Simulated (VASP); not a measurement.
Data:

```yaml
crystal:
  lattice:
    - [0.00000, 3.34504, 3.38938]
    - [3.44536, 0.00000, 3.38938]
    - [3.44536, 3.34504, 0.00000]
  atoms:
    - { symbol: Mg, position: [0.25000, 0.25000, 0.25000] }
    - { symbol: Mg, position: [0.75000, 0.75000, 0.75000] }
    - { symbol: Sn, position: [0.99411, 0.00589, 0.00589] }
```

Method: r2SCAN meta-GGA, VASP's PBE PAW potentials (set 64) (plane waves; VASP). Settings: 400 eV cut-off, 5×5×5 Γ-centred mesh, Gaussian smearing of 0.050 eV, potentials Mg Sn_d.

### Question
Give the force on each atom (eV/Å).

### Answer

```
atom      Fx     Fy     Fz
----  ------  -----  -----
Mg1    0.090  0.000  0.000
Mg2    0.090  0.000  0.000
Sn3   -0.180  0.000  0.000
```

### Question
Give the stress tensor in GPa (positive for a compressed cell).

### Answer

```
-1.68   0.00   0.00
 0.00   0.05   0.00
 0.00   0.00  -0.63
```
The pressure is its mean diagonal, -0.75 GPa.

The compound is Mg2Sn in the antifluorite structure. The cell was not relaxed at this level, atoms are displaced from their ideal sites. The run is one of a series of settings (GGA removed, LMIXTAU = .TRUE., METAGGA = R2SCAN against the base run), some of them coarse on purpose.
